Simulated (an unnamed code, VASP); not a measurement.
## TaTe: VASP beside the unnamed code

```
CELL_PARAMETERS angstrom
0.00000 2.84368 2.84368
2.84368 0.00000 2.84368
2.84368 2.84368 0.00000
ATOMIC_POSITIONS crystal
Ta 0.00000 0.00000 0.00000
Te 0.50000 0.50000 0.50000
```

The cell comes from a database or a generator and needn't be the stable form of this composition.

Alike in both runs: task relaxation of cell and atoms; functional PBE; k mesh 12 × 12 × 12; occupations gaussian, width 0.1 eV; no spin polarisation.

|  | VASP | unnamed code |
| --- | --- | --- |
| version | VASP 6.6.1 | unnamed code |
| potentials or method | VASP PAW PBE potentials, release 64 (Ta_pv, Te) | scalar-relativistic, plane waves, PAW |
| plane-wave cutoff (eV) | 600 | 420 |
| valence electrons in the cell | 17 | 29 |

```tsv
	VASP	unnamed code	unnamed code less VASP
gap on the k mesh at the Fermi level, each at its own relaxed structure (eV)	none	none	-
relaxed volume (Å³/atom)	23.14	23.14	-0.009
relaxed cell length with the largest relative difference (Å)	4.030	4.030	-0.0005
```

A gap of «none» marks a metal or a gap that the smearing closes. The two sets of potentials don't hold the same shells in valence.

Caveats: the bands computed are all filled at some k points, so no gap is given. The runs have no spin-orbit coupling, so splittings on Ta, Te are missing.
